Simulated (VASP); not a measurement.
Here is the system:

```xyz
3
Lattice="1.9363 -3.3538 0.0000 1.9363 3.3538 0.0000 0.0000 0.0000 6.8955" Properties=species:S:1:pos:R:3 pbc="T T T"
Sn     0.0000     0.0000     6.8955
Se     1.9363     1.1179     1.6951
Se     1.9363    -1.1179     5.3005
```

All values below come from PBE GGA, VASP's PBE PAW potentials (set 64) (plane waves; VASP). Settings: 480 eV cut-off, 6×6×4 Γ-centred mesh, Gaussian smearing of 0.050 eV, potentials Sn_d Se.

Without a dispersion term in the relaxation, distances and binding between the weakly bound layers, chains or molecules are unreliable, and so is what depends on them.

Question: Which forces act on the atoms, in eV/Å?

Answer: 
```tsv
atom	Fx	Fy	Fz
Sn1	0.000	0.000	0.683
Se2	0.000	0.000	-0.768
Se3	0.000	0.000	0.084
```

Question: Give the stress tensor in GPa (positive for a compressed cell).

Answer: 
```
-0.66   0.00   0.00
 0.00  -0.66   0.00
 0.00   0.00  -2.51
```
The pressure is its mean diagonal, -1.28 GPa.

The compound is SnSe2 in the 1T layered structure. This cell was strained or had an atom moved on purpose.
